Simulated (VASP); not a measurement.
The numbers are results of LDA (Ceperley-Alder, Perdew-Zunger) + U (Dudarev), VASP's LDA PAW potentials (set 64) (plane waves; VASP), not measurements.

VASP input:

File POSCAR:
```
Zr2SN2
1
    3.6321170000     0.0000000000     0.0000000000
   -1.8160590000     3.1455050000     0.0000000000
    0.0000000000     0.0000000000     6.4600500000
Zr S N
2 1 2
Direct
  0.6666670000   0.3333330000   0.2958400000
  0.3333330000   0.6666670000   0.7041600000
  0.0000000000   0.0000000000   0.0000000000
  0.3333330000   0.6666670000   0.3656700000
  0.6666670000   0.3333330000   0.6343300000
```

### KPOINTS
```
Automatic mesh
0
Gamma
5 5 3
0 0 0
```

**INCAR**
```
! general
SYSTEM   = Zr2SN2
PREC     = Accurate
ENCUT    = 400
LREAL    = F
LASPH    = T

! electronic loop
EDIFF    = 1E-6
NELM     = 100
ALGO     = Normal
LMAXMIX  = 4

! smearing
ISMEAR   = 0
SIGMA    = 0.01

! DFT+U
LDAU     = T
LDAUTYPE = 2
LDAUL    = 2 -1 -1
LDAUU    = 4.0 0 0
LDAUJ    = 0 0 0

! ions
ISIF     = 2

! output
LWAVE    = F
LCHARG   = F
```

POTCAR, in this order: Zr_sv S N (LDA.64 set). Program: vasp_std.

What VASP printed:

**OSZICAR**
```
       N       E                     dE             d eps       ncg     rms          rms(c)
DAV:   1     0.296224225549E+03    0.29622E+03   -0.18924E+04   576   0.133E+03
DAV:   2    -0.331350497877E+02   -0.32936E+03   -0.32453E+03   720   0.389E+02
DAV:   3    -0.563010923887E+02   -0.23166E+02   -0.23126E+02  1016   0.922E+01
DAV:   4    -0.573122261982E+02   -0.10111E+01   -0.10109E+01   808   0.170E+01
DAV:   5    -0.573489292443E+02   -0.36703E-01   -0.36703E-01   888   0.263E+00    0.303E+01
DAV:   6    -0.457760818094E+02    0.11573E+02   -0.69140E+01   608   0.472E+01    0.119E+01
DAV:   7    -0.457594546674E+02    0.16627E-01   -0.54783E+00   920   0.128E+01    0.629E+00
DAV:   8    -0.457124785264E+02    0.46976E-01   -0.81474E-01   680   0.530E+00    0.197E+00
DAV:   9    -0.456914749107E+02    0.21004E-01   -0.25059E-01   744   0.246E+00    0.783E-01
DAV:  10    -0.456912323178E+02    0.24259E-03   -0.44907E-02   720   0.131E+00    0.275E-01
DAV:  11    -0.456909753389E+02    0.25698E-03   -0.60224E-03   760   0.442E-01    0.122E-01
DAV:  12    -0.456908953597E+02    0.79979E-04   -0.11933E-03   760   0.204E-01    0.474E-02
DAV:  13    -0.456908908256E+02    0.45341E-05   -0.10254E-04   856   0.685E-02    0.189E-02
DAV:  14    -0.456908891050E+02    0.17206E-05   -0.29438E-05   768   0.307E-02    0.774E-03
DAV:  15    -0.456908886123E+02    0.49273E-06   -0.51990E-06   672   0.132E-02
   1 F= -.45690889E+02 E0= -.45690889E+02  d E =-.106048E-31
```

OUTCAR:
```
------------------------ aborting loop because EDIFF is reached ----------------------------------------
  FORCE on cell =-STRESS in cart. coord.  units (eV):
  Direction    XX          YY          ZZ          XY          YZ          ZX
  --------------------------------------------------------------------------------------
  Total       -1.3612274     -1.3612269     -1.6231328      0.0000002      0.0000000     -0.0000000
  in kB      -29.5498430    -29.5498319    -35.2353463      0.0000047      0.0000000     -0.0000000
  external PRESSURE =     -31.4450070 kB  Pullay stress =       0.0000000 kB
  volume of cell :       73.81
      direct lattice vectors                 reciprocal lattice vectors
     3.632117000  0.000000000  0.000000000     0.275321527  0.158957032  0.000000000
    -1.816059000  3.145505000  0.000000000     0.000000000  0.317913976  0.000000000
     0.000000000  0.000000000  6.460050000     0.000000000  0.000000000  0.154797563
 POSITION                                       TOTAL-FORCE (eV/Angst)
 -----------------------------------------------------------------------------------
      1.81606      1.04850      1.91114        -0.000000      0.000000     -0.327345
     -0.00000      2.09700      4.54891         0.000000     -0.000000      0.327345
      0.00000      0.00000      0.00000        -0.000000      0.000000     -0.000000
     -0.00000      2.09700      2.36225        -0.000000      0.000000     -0.029235
      1.81606      1.04850      4.09780        -0.000000     -0.000000      0.029235
 -----------------------------------------------------------------------------------
    total drift:                                0.000000     -0.000000      0.000000
  FREE ENERGIE OF THE ION-ELECTRON SYSTEM (eV)
  ---------------------------------------------------
  free  energy   TOTEN  =       -45.6908886123 eV

  energy  without entropy=      -45.6908886123  energy(sigma->0) =      -45.69088861
```
(Selected blocks of OUTCAR.)

At this cut-off the stress carries a Pulay error, which pulls relaxed volumes low.

The structure comes from a computed database's Zr2SN2 entry (P-3m1); how it stands against other phases isn't given here. The cell was not relaxed at this level. The run is one of a series of settings (LDAU = .TRUE., LDAUJ = 0 0 0, LDAUL = 2 -1 -1, LDAUTYPE = 2, LDAUU = 4.0 0 0 against the base run), some of them coarse on purpose.
